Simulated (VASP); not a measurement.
# 1T-CaI2 monolayer and its bilayer

What are the lattice, gap and band positions of 1T-CaI2 monolayer, and what does a second sheet change?

Method: PBE with D3(BJ); plane waves and PAW (Ca_pv, I), in the first sound run; inputs show where later runs differ, in VASP 6.6.1.

This is a report of a sequence of runs, with most program output left out.

### 1. The structure

The cell holds 3 atoms: 1 Ca and 2 I. Its edges and angles: a = 4.540 Å, b = 4.540 Å, c = 22.000 Å, α = 90.0°, β = 90.0°, γ = 120.0°. Vacuum lies along c.

### 2. Relaxing the monolayer

The sheet's cell relaxes in its plane with the atoms, while the vacuum is kept.

File INCAR:

```
SYSTEM = CaI2
PREC = Normal
ENCUT = 350
EDIFF = 1E-06
NELM = 120
ISMEAR = 0
SIGMA = 0.03
LREAL = .FALSE.
ALGO = Normal
GGA = PE
IVDW = 12
NBANDS = 17
LORBIT = 11
LWAVE = .FALSE.
LCHARG = .FALSE.
KPAR = 4
IBRION = 2
NSW = 50
ISIF = 3
EDIFFG = -0.015
POTIM = 0.4
IDIPOL = 3
LDIPOL = .TRUE.
DIPOL = 0.5 0.5 0.5
LATTICE_CONSTRAINTS = .TRUE. .TRUE. .FALSE.
```

File POSCAR:

```
CaI2
1.0
    4.5400000000      0.0000000000      0.0000000000
   -2.2700000000      3.9317553332      0.0000000000
    0.0000000000      0.0000000000     22.0000000000
Ca I
1 2
Direct
    0.0000000000      0.0000000000      0.5000000000
    0.3333333333      0.6666666667      0.4181818182
    0.6666666667      0.3333333333      0.5818181818
```

File KPOINTS:

```
Automatic mesh
0
Gamma
9 9 1
0 0 0
```

PAW data sets: Ca_pv and I (PBE family, release 64).

The run is started by

```bash
mpirun -np 4 vasp_std
```

Elapsed: 49 s, on 4 MPI ranks of AMD EPYC 7R43, shared host; peak memory 1 GiB; 3.2 min of CPU time.

The gap is read on the k-mesh alone, so it is an upper bound where the band edges lie off the mesh. The run keeps the 12 symmetry operations of its start, so it cannot find a distortion of lower symmetry.

Relaxation path:

| step | energy less that of the first step (eV) | largest force (eV/Å) | pressure (GPa) | volume (Å³) |
| --- | --- | --- | --- | --- |
| 1 | 0.0000 | 0.1946 | -0.36 | 392.70 |
| 2 | -0.0200 | 0.0816 | -0.16 | 382.90 |
| 3 | -0.0245 | 0.0021 | -0.01 | 376.30 |

| cell as run | before | after | change |
| --- | --- | --- | --- |
| a (Å) | 4.540 | 4.444 | -2.1 % |
| b (Å) | 4.540 | 4.444 | -2.1 % |

The atoms that moved most (Å, along periodic axes as changes of fractional coordinates times the final cell, across vacuum about the mean position):

| atom | dx | dy | dz | length |
| --- | --- | --- | --- | --- |
| I2 | 0.000 | 0.000 | 0.013 | 0.013 |
| I3 | 0.000 | 0.000 | -0.013 | 0.013 |

The relaxed structure:

```xyz
3
Lattice="4.4442 0.0000 0.0000 -2.2221 3.8488 0.0000 0.0000 0.0000 22.0000" Properties=species:S:1:pos:R:3
Ca    0.0000    0.0000   11.0000
I     0.0000    2.5658    9.2126
I     2.2221    1.2829   12.7874
```

Numbers from this step:

```yaml
electronic_cycles: 47
electrons: 22
free_energy_toten: -10.53 eV
fermi_energy: -3.926 eV
metallic: no
dipole_moment: 0, 0, 0 e·Å
gap_on_the_k_mesh: 3.807 eV
least_direct_gap_on_the_k_mesh: 4.434 eV
```

The run ended after 3 ionic steps, 0.025 eV below its first step, once forces and stress met EDIFFG = -0.015.

### 3. A second relaxation

The plane waves were chosen for the start cell, so the relaxation is repeated from its end.

Changes to INCAR since step 2:

```diff
@@ -17,3 +17,3 @@
 IBRION = 2
-NSW = 50
+NSW = 30
 ISIF = 3
```

File POSCAR:

```
CaI2
1.0
    4.4441583729      0.0000000000      0.0000000000
   -2.2220791864      3.8487540494      0.0000000000
    0.0000000000      0.0000000000     22.0000000000
Ca I
1 2
Direct
    0.0000000000      0.0000000000      0.5000000000
    0.3333333333      0.6666666667      0.4187555813
    0.6666666667      0.3333333333      0.5812444187
```

KPOINTS is that of step 2.

The run is started by

```bash
mpirun -np 4 vasp_std
```

Run time: 16 s. Hardware: 4 MPI ranks; peak memory 0.83 GiB.

Little changed from the start: no atom moved by 0.005 Å and no cell edge by 0.1 %.

This step gave:

* electronic cycles: 20

The start already met the threshold, so nothing moved.

### 4. Vacuum level and density of states

A static run writes the electrostatic potential without exchange and correlation (LVHAR), which is flat in the vacuum and gives the level to count from. The dipole correction cancels the field that unlike faces would set up across the vacuum.

File INCAR:

```
SYSTEM = CaI2
PREC = Normal
ENCUT = 350
EDIFF = 1E-06
NELM = 120
ISMEAR = 0
SIGMA = 0.03
LREAL = .FALSE.
ALGO = Fast
GGA = PE
IVDW = 12
NBANDS = 17
LORBIT = 11
LWAVE = .FALSE.
LCHARG = .TRUE.
IDIPOL = 3
LDIPOL = .TRUE.
DIPOL = 0.5 0.5 0.5
LVHAR = .TRUE.
LVACPOTAV = .TRUE.
NEDOS = 1500
LELF = .TRUE.
```

POSCAR is that of step 3.

KPOINTS is that of step 3.

File KPOINTS_OPT:

```
Line mode
14
Line-mode
Reciprocal
  0.00000000   0.00000000   0.00000000 GAMMA
  0.50000000   0.00000000   0.00000000 M

  0.50000000   0.00000000   0.00000000 M
  0.33333333   0.33333333   0.00000000 K

  0.33333333   0.33333333   0.00000000 K
  0.00000000   0.00000000   0.00000000 GAMMA
```

The run is started by

```bash
mpirun -np 4 vasp_std
```

Run time: 29 s. Hardware: 4 MPI ranks; peak memory 0.59 GiB; 1.9 min of CPU time.

Numbers from this step:

```yaml
fermi_energy: -3.941 eV
least_gap_on_mesh_and_path: 3.789 eV
least_direct_gap_on_mesh_and_path: 4.433 eV
vacuum_levels: 2.577, 2.577 eV
ionisation_potentials_of_the_upper_and_lower_face: 6.643, 6.643 eV
electron_affinities_of_the_upper_and_lower_face: 2.854, 2.854 eV
```

The electronic bands at the labelled points (eV, zero at the valence-band top; v1 is the highest filled band, c1 the lowest empty one):

| point | v4 | v3 | v2 | v1 | c1 | c2 | c3 | c4 |
| --- | --- | --- | --- | --- | --- | --- | --- | --- |
| Γ | -0.64 | -0.45 | 0.00 | 0.00 | 4.55 | 4.63 | 4.63 | 4.92 |
| 0.54 of the way | -1.07 | -0.71 | -0.38 | -0.37 | 4.09 | 5.13 | 5.22 | 5.49 |
| M | -0.84 | -0.80 | -0.70 | -0.67 | 3.79 | 5.53 | 5.65 | 5.90 |
| 0.54 of the way | -1.18 | -0.93 | -0.83 | -0.74 | 4.29 | 5.38 | 5.39 | 5.88 |
| K | -1.67 | -1.13 | -0.78 | -0.78 | 4.95 | 5.09 | 5.09 | 6.02 |
| 0.46 of the way | -1.13 | -0.87 | -0.57 | -0.42 | 4.50 | 4.63 | 5.55 | 5.55 |
| Γ | -0.64 | -0.45 | 0.00 | 0.00 | 4.55 | 4.63 | 4.63 | 4.92 |

Of the projections kept (Ca, I), the largest for each band there; the rest of the weight can lie on other orbitals:

| point | v4 | v3 | v2 | v1 | c1 | c2 | c3 | c4 |
| --- | --- | --- | --- | --- | --- | --- | --- | --- |
| Γ | I 0.82 | I 0.98 | I 0.98 | I 0.98 | Ca 0.84 | Ca 0.95 | Ca 0.95 | Ca 0.71 |
| M | I 0.95 | I 0.86 | I 0.84 | I 0.94 | Ca 0.88 | Ca 0.95 | Ca 0.99 | I 0.64 |
| K | I 0.88 | I 0.92 | I 0.88 | I 0.88 | Ca 0.96 | Ca 0.88 | Ca 0.88 | Ca 0.91 |
| Γ | I 0.82 | I 0.98 | I 0.98 | I 0.98 | Ca 0.84 | Ca 0.95 | Ca 0.95 | Ca 0.71 |

Zero at the Fermi level. Table of planar average of the electrostatic potential by height:

| height (Å) | planar average of the electrostatic potential (eV) |
| --- | --- |
| 0.0 | 6.52 |
| 0.5 | 6.52 |
| 1.0 | 6.52 |
| 1.5 | 6.52 |
| 2.0 | 6.52 |
| 2.5 | 6.52 |
| 3.0 | 6.52 |
| 3.5 | 6.52 |
| 4.0 | 6.52 |
| 4.5 | 6.52 |
| 5.0 | 6.52 |
| 5.5 | 6.52 |
| 6.0 | 6.51 |
| 6.5 | 6.50 |
| 7.0 | 6.45 |
| 7.5 | 6.23 |
| 8.0 | 5.23 |
| 8.5 | 0.158 |
| 9.0 | -7.67 |
| 9.5 | -7.73 |
| 10.0 | -1.50 |
| 10.5 | -1.14 |
| 11.0 | -2.76 |
| 11.5 | -1.14 |
| 12.0 | -1.50 |
| 12.5 | -7.73 |
| 13.0 | -7.67 |
| 13.5 | 0.158 |
| 14.0 | 5.23 |
| 14.5 | 6.23 |
| 15.0 | 6.45 |
| 15.5 | 6.50 |
| 16.0 | 6.51 |
| 16.5 | 6.52 |
| 17.0 | 6.52 |
| 17.5 | 6.52 |
| 18.0 | 6.52 |
| 18.5 | 6.52 |
| 19.0 | 6.52 |
| 19.5 | 6.52 |
| 20.0 | 6.52 |
| 20.5 | 6.52 |
| 21.0 | 6.52 |
| 21.5 | 6.52 |

Density of states in the PAW spheres, an atom over height of the layer and energy from the Fermi level.

Ten even steps from '0' (0.00 states/eV) to '9' (2.50 states/eV), each cell a mean:
```
000
000
303
929
616
202
414
101
000
000
000
000
000
000
000
000
000
000
000
000
000
000
```
Columns: height of the layer (Å) from 9.2 to 12.8; rows upwards: energy from the Fermi level (eV) from -7.9 to 0.5.

Valence density in the ca plane at fractional y = 0.000, with atoms of Ca within 0.2 Å of it. It is the smooth field of the valence electrons, not physical close to the nuclei.

Ten steps, logarithmic in the rise over the least value, from '0' (0.0 e/Å³) to '9' (4.2 e/Å³), each cell a mean:
```
00000000000000000000115899852100000000000000
00000000000000000011123677632111000000000000
00000000000000000112222344322221100000000000
00000000000000001123332222223332110000000000
00000000000000001233433211233433210000000000
00000000000000001234443211234443210000000000
00000000000000001234433211233443210000000000
00000000000000001223332211223332210000000000
00000000000000000122222222222222100000000000
00000000000000000011222466522211000000000000
00000000000000000001114788742110000000000000
00000000000000000000125899852100000000000000
```
Columns run along c (16.0 Å, from fractional 0.10 to 0.82 of the cell), rows up along a (4.4 Å). Atoms in or near the plane, at fractional coordinates: Ca at (0.50, 0.00).

ELF in the ca plane at fractional y = 0.000, with atoms of Ca within 0.2 Å of it. It is the smooth field of the valence electrons, not physical close to the nuclei.

Ten even steps from '0' (0.00) to '9' (0.82), each cell a mean:
```
00000000000000000000002200120000000000000000
00000000000000000011101322310111000000000000
00000000000000001245531122113554310000000000
00000000000000124678885100147888642100000000
00000000100000136899997411379999864200000000
00002000200000246899998511489999875210000000
00000000000000246899998411479999874210000400
00000000000000125789986200258998753100000000
00000000000000012467762111025776431000000000
00000000000000000122211233311232100000000000
00000000000000000000002211220000000000000000
00000000000000000000002100120000000000000000
```
Columns run along c (16.0 Å, from fractional 0.10 to 0.82 of the cell), rows up along a (4.4 Å). Atoms in or near the plane, at fractional coordinates: Ca at (0.50, 0.00).

The map of layer states is cut here 0.5 eV above the Fermi level, so it leaves out the states above that.

The vacuum level lies 6.64 eV above the highest filled level at the upper face; both faces agree, as the slab has next to no dipole.

The program found no field-free point at its default tolerance, but its printed level agrees with the flat part of the planar average.

### 5. The slab in a field, field -0.1

A field across the slab, with the atoms held, gives the electronic response: the dipole changes linearly with the field, and the energy has a linear term from the slab's own dipole and a quadratic one from its polarisability.

File INCAR:

```
SYSTEM = CaI2
PREC = Normal
ENCUT = 350
EDIFF = 1E-06
NELM = 120
ISMEAR = 0
SIGMA = 0.03
LREAL = .FALSE.
ALGO = Fast
GGA = PE
IVDW = 12
NBANDS = 17
LORBIT = 11
LWAVE = .FALSE.
LCHARG = .FALSE.
KPAR = 4
IDIPOL = 3
LDIPOL = .TRUE.
DIPOL = 0.5 0.5 0.5
EFIELD = -0.1
```

POSCAR is that of step 4.

KPOINTS is that of step 4.

The run is started by

```bash
mpirun -np 4 vasp_std
```

The job ended after 23 s (4 MPI ranks; peak memory 0.78 GiB; 86 s of CPU time).

Numbers from this step:

| Property | Result |
| --- | --- |
| electronic cycles | 30 |
| Fermi energy | -3.902 eV |
| dipole moment | 0, 0, -0.04874 e·Å |
| gap on the k-mesh | 3.806 eV |
| least direct gap on the k-mesh | 4.432 eV |

VASP counts the dipole in electrons times Å, so a positive number points the physical dipole along −c. A positive EFIELD is likewise a physical field along −c.

Energy at zero smearing: -10.53001 eV.

### 6. The slab in a field, field 0.1

Changes to INCAR since step 5:

```diff
@@ -19,2 +19,2 @@
 DIPOL = 0.5 0.5 0.5
-EFIELD = -0.1
+EFIELD = 0.1
```

POSCAR is that of step 5.

KPOINTS is that of step 5.

The run is started by

```bash
mpirun -np 4 vasp_std
```

Wall time 16 s (4 MPI ranks); peak memory 0.78 GiB.

Numbers from this step:

```yaml
electronic_cycles: 21
fermi_energy: -3.885 eV
dipole_moment: 0, 0, 0.04874 e·Å
```

Energy at zero smearing: -10.53001 eV.

### 7. With spin-orbit coupling

This step: PBE with D3(BJ), spin-orbit coupling; plane waves and PAW (Ca_pv, I) (VASP 6.6.1).

For heavy elements spin-orbit coupling shifts the highest filled levels.

Changes to INCAR since step 6:

```diff
@@ -11,4 +11,8 @@
 IVDW = 12
-NBANDS = 17
-LORBIT = 11
+LNONCOLLINEAR = .TRUE.
+MAGMOM = 0 0 0 0 0 0 0 0 0
+NBANDS = 34
+GGA_COMPAT = .FALSE.
+LASPH = .TRUE.
+LSORBIT = .TRUE.
 LWAVE = .FALSE.
@@ -19,2 +23 @@
 DIPOL = 0.5 0.5 0.5
-EFIELD = 0.1
```

POSCAR is that of step 6.

KPOINTS is that of step 6.

KPOINTS_OPT is that of step 4.

The run is started by

```bash
mpirun -np 4 vasp_ncl
```

Elapsed: 2.4 min, on 4 MPI ranks; peak memory 2 GiB; 9.6 min of CPU time.

LASPH is switched on together with spin-orbit coupling, so the change from the scalar run holds both.

This step gave:

```yaml
electronic_cycles: 22
free_energy_toten: -10.78 eV
fermi_energy: -3.516 eV
least_gap_on_mesh_and_path: 3.449 eV
least_direct_gap_on_mesh_and_path: 4.145 eV
dipole_moment: 0, 0, 0 e·Å
```

On-site spin-orbit energy by atom:

| atom | on-site spin-orbit energy (eV) |
| --- | --- |
| Ca1 | -0.005 |
| I2 | -0.249 |
| I3 | -0.249 |

The electronic bands at the labelled points (eV, zero at the valence-band top; v1 is the highest filled band, c1 the lowest empty one):

| point | v4 | v3 | v2 | v1 | c1 | c2 | c3 | c4 |
| --- | --- | --- | --- | --- | --- | --- | --- | --- |
| Γ | -0.29 | -0.29 | 0.00 | 0.00 | 4.21 | 4.21 | 4.30 | 4.30 |
| 0.54 of the way | -0.77 | -0.77 | -0.42 | -0.42 | 3.75 | 3.75 | 4.79 | 4.79 |
| M | -0.81 | -0.81 | -0.79 | -0.79 | 3.45 | 3.45 | 5.19 | 5.19 |
| 0.54 of the way | -1.03 | -1.03 | -0.88 | -0.88 | 3.95 | 3.95 | 5.03 | 5.03 |
| K | -1.06 | -1.06 | -0.95 | -0.95 | 4.61 | 4.61 | 4.72 | 4.72 |
| 0.46 of the way | -0.92 | -0.92 | -0.54 | -0.54 | 4.16 | 4.16 | 4.29 | 4.29 |
| Γ | -0.29 | -0.29 | 0.00 | 0.00 | 4.21 | 4.21 | 4.30 | 4.30 |

### 8. A rigid stacking

This step: PBE with D3(BJ); plane waves and PAW (Ca_pv, I) (VASP 6.6.1).

System of this step: bilayer of 1T-CaI2 monolayer. The cell holds 6 atoms: 2 Ca and 4 I. Cell: a = 4.444 Å, b = 4.444 Å, c = 27.250 Å, α = 90.0°, β = 90.0°, γ = 120.0°. upper sheet same orientation, shifted by (0.00, 0.00). Vacuum lies along c.

Two rigid sheets are set at a typed distance in several high-symmetry stackings, to find where to start. The upper sheet is shifted or turned in the plane and never flipped over.

File INCAR:

```
SYSTEM = CaI2
PREC = Normal
ENCUT = 350
EDIFF = 1E-05
NELM = 120
ISMEAR = 0
SIGMA = 0.03
LREAL = .FALSE.
ALGO = Fast
GGA = PE
IVDW = 12
NBANDS = 28
LORBIT = 11
LWAVE = .FALSE.
LCHARG = .FALSE.
KPAR = 4
IDIPOL = 3
LDIPOL = .TRUE.
DIPOL = 0.5 0.5 0.5
```

File POSCAR:

```
CaI2
1.0
    4.4441583729      0.0000000000      0.0000000000
   -2.2220791864      3.8487540494      0.0000000000
    0.0000000000      0.0000000000     27.2495088456
Ca I
2 4
Direct
    0.0000000000      0.0000000000      0.3775252300
    0.0000000000      0.0000000000      0.6224747700
    0.3333333300      0.6666666700      0.3119322300
    0.6666666700      0.3333333300      0.4431182400
    0.3333333300      0.6666666700      0.5568817600
    0.6666666700      0.3333333300      0.6880677700
```

KPOINTS is that of step 7.

The run is started by

```bash
mpirun -np 4 vasp_std
```

Run time: 35 s. Hardware: 4 MPI ranks; peak memory 0.93 GiB; 2.3 min of CPU time.

This step gave:

* electronic cycles: 24
* electrons: 44
* free energy (TOTEN): -21.24 eV
* Fermi energy: -2.249 eV
* gap on the k-mesh: 3.635 eV
* least direct gap on the k-mesh: 4.147 eV

Force by atom:

| atom | x (eV/Å) | y (eV/Å) | z (eV/Å) | size |
| --- | --- | --- | --- | --- |
| Ca1 | 0.000 | 0.000 | 0.010 | 0.010 |
| Ca2 | 0.000 | 0.000 | -0.010 | 0.010 |
| I3 | 0.000 | 0.000 | 0.013 | 0.013 |
| I4 | 0.000 | 0.000 | -0.154 | 0.154 |
| I5 | 0.000 | 0.000 | 0.154 | 0.154 |
| I6 | 0.000 | 0.000 | -0.013 | 0.013 |

Energy at zero smearing: -21.23901 eV.

### 9. A rigid stacking

INCAR is that of step 8.

File POSCAR:

```
CaI2
1.0
    4.4441583729      0.0000000000      0.0000000000
   -2.2220791864      3.8487540494      0.0000000000
    0.0000000000      0.0000000000     27.2495088456
Ca I
2 4
Direct
    0.0000000000      0.0000000000      0.3775252300
    0.3333333300      0.6666666700      0.6224747700
    0.3333333300      0.6666666700      0.3119322300
    0.6666666700      0.3333333300      0.4431182400
    0.6666666700      0.3333333300      0.5568817600
    0.0000000000      1.0000000000      0.6880677700
```

KPOINTS is that of step 8.

The run is started by

```bash
mpirun -np 4 vasp_std
```

The job ended after 24 s (4 MPI ranks; peak memory 0.93 GiB).

Energy at zero smearing: -20.61071 eV.

### 10. A rigid stacking

INCAR is that of step 9.

File POSCAR:

```
CaI2
1.0
    4.4441583729      0.0000000000      0.0000000000
   -2.2220791864      3.8487540494      0.0000000000
    0.0000000000      0.0000000000     27.2495088456
Ca I
2 4
Direct
    0.0000000000      0.0000000000      0.3775252300
    0.6666666700      0.3333333300      0.6224747700
    0.3333333300      0.6666666700      0.3119322300
    0.6666666700      0.3333333300      0.4431182400
    1.0000000000      0.0000000000      0.5568817600
    0.3333333300      0.6666666700      0.6880677700
```

KPOINTS is that of step 9.

The run is started by

```bash
mpirun -np 4 vasp_std
```

Run time: 41 s. Hardware: 4 MPI ranks; peak memory 0.91 GiB.

Energy at zero smearing: -21.22919 eV.

### 11. A rigid stacking

INCAR is that of step 10.

File POSCAR:

```
CaI2
1.0
    4.4441583729      0.0000000000      0.0000000000
   -2.2220791864      3.8487540494      0.0000000000
    0.0000000000      0.0000000000     27.2495088456
Ca I
2 4
Direct
    0.0000000000      0.0000000000      0.3775252300
    0.0000000000      0.0000000000      0.6224747700
    0.3333333300      0.6666666700      0.3119322300
    0.6666666700      0.3333333300      0.4431182400
    0.6666666700      0.3333333300      0.5568817600
    0.3333333300      0.6666666700      0.6880677700
```

KPOINTS is that of step 10.

The run is started by

```bash
mpirun -np 4 vasp_std
```

Elapsed: 25 s, on 4 MPI ranks; peak memory 0.9 GiB.

Energy at zero smearing: -20.61038 eV.

### 12. A rigid stacking

INCAR is that of step 11.

File POSCAR:

```
CaI2
1.0
    4.4441583729      0.0000000000      0.0000000000
   -2.2220791864      3.8487540494      0.0000000000
    0.0000000000      0.0000000000     27.2495088456
Ca I
2 4
Direct
    0.0000000000      0.0000000000      0.3775252300
    0.3333333300      0.6666666700      0.6224747700
    0.3333333300      0.6666666700      0.3119322300
    0.6666666700      0.3333333300      0.4431182400
    0.0000000000      1.0000000000      0.5568817600
    0.6666666700      0.3333333300      0.6880677700
```

KPOINTS is that of step 11.

The run is started by

```bash
mpirun -np 4 vasp_std
```

Wall time 30 s (4 MPI ranks); peak memory 0.95 GiB.

Energy at zero smearing: -21.23409 eV.

### 13. Relaxing the bilayer

The lowest stacking relaxes at the monolayer's lattice.

Changes to INCAR since step 12:

```diff
@@ -3,3 +3,3 @@
 ENCUT = 350
-EDIFF = 1E-05
+EDIFF = 1E-06
 NELM = 120
@@ -16,2 +16,8 @@
 KPAR = 4
+IBRION = 2
+NSW = 50
+ISIF = 2
+EDIFFG = -0.015
+POTIM = 0.4
+MAXMIX = 40
 IDIPOL = 3
```

File POSCAR:

```
CaI2
1.0
    4.4441583729      0.0000000000      0.0000000000
   -2.2220791864      3.8487540494      0.0000000000
    0.0000000000      0.0000000000     27.2495088456
Ca I
2 4
Direct
    0.0000000000      0.0000000000      0.3775252300
    0.0000000000      0.0000000000      0.6224747700
    0.3333333300      0.6666666700      0.3119322300
    0.6666666700      0.3333333300      0.4431182400
    0.3333333300      0.6666666700      0.5568817600
    0.6666666700      0.3333333300      0.6880677700
```

KPOINTS is that of step 12.

The run is started by

```bash
mpirun -np 4 vasp_std
```

Run time: 4.5 min. Hardware: 4 MPI ranks; peak memory 1 GiB; 18 min of CPU time.

The steps of the relaxation:

| step | energy less that of the first step (eV) | largest force (eV/Å) |
| --- | --- | --- |
| 1 | 0.0000 | 0.1515 |
| 2 | -0.0016 | 0.1220 |
| 3 | -0.0039 | 0.0618 |
| 4 | -0.0037 | 0.1393 |
| 5 | -0.0046 | 0.0918 |
| 6 | -0.0057 | 0.0624 |
| 7 | -0.0064 | 0.0457 |
| 8 | -0.0066 | 0.0896 |
| 9 | -0.0066 | 0.0723 |
| 10 | -0.0077 | 0.0664 |
| 11 | -0.0105 | 0.0536 |
| 12 | -0.0144 | 0.0257 |
| 13 | -0.0157 | 0.0408 |
| 14 | -0.0160 | 0.0328 |
| 15 | -0.0159 | 0.0456 |
| 16 | -0.0163 | 0.0167 |
| 17 | -0.0162 | 0.0314 |
| 18 | -0.0164 | 0.0029 |

The atoms that moved most (Å):

| atom | dx | dy | dz | length |
| --- | --- | --- | --- | --- |
| I4 | 0.000 | 0.000 | -0.138 | 0.138 |
| I5 | 0.000 | 0.000 | 0.138 | 0.138 |
| Ca2 | 0.000 | 0.000 | 0.131 | 0.131 |
| Ca1 | 0.000 | 0.000 | -0.131 | 0.131 |
| I6 | 0.000 | 0.000 | 0.128 | 0.128 |
| I3 | 0.000 | 0.000 | -0.128 | 0.128 |

The relaxed structure:

```xyz
6
Lattice="4.4442 0.0000 0.0000 -2.2221 3.8488 0.0000 0.0000 0.0000 27.2495" Properties=species:S:1:pos:R:3
Ca    0.0000    0.0000   10.1568
Ca    0.0000    0.0000   17.0927
I     0.0000    2.5658    8.3717
I     2.2221    1.2829   11.9368
I     0.0000    2.5658   15.3127
I     2.2221    1.2829   18.8779
```

This step gave:

- electronic cycles: 219
- free energy (TOTEN): -21.26 eV
- Fermi energy: -2.267 eV
- dipole moment: 0, 0, 0 e·Å
- gap on the k-mesh: 3.736 eV
- least direct gap on the k-mesh: 4.244 eV

The run ended after 18 ionic steps, 0.016 eV below its first step, once the forces on the free atoms met EDIFFG = -0.015.

[end of part 1 of 2]

[Lines on the potential files, build, host, timing and source positions are cut from VASP's logs without a mark.]

[Logs are printed without paths, hosts, clocks, repeated set-up lines and the standing remarks that a program may print on its own settings, such as how far it seeks lower states.]

[Hosts, paths, dates, database ids (printed as entryN), source tags and the programs' standing remarks are cut or masked in the printed files.]

[Runs that stopped without an error message from VASP are left out.]

[In band tables of VASP the shares of atoms and orbitals are scaled to a sum of 1 inside the atoms' spheres.]
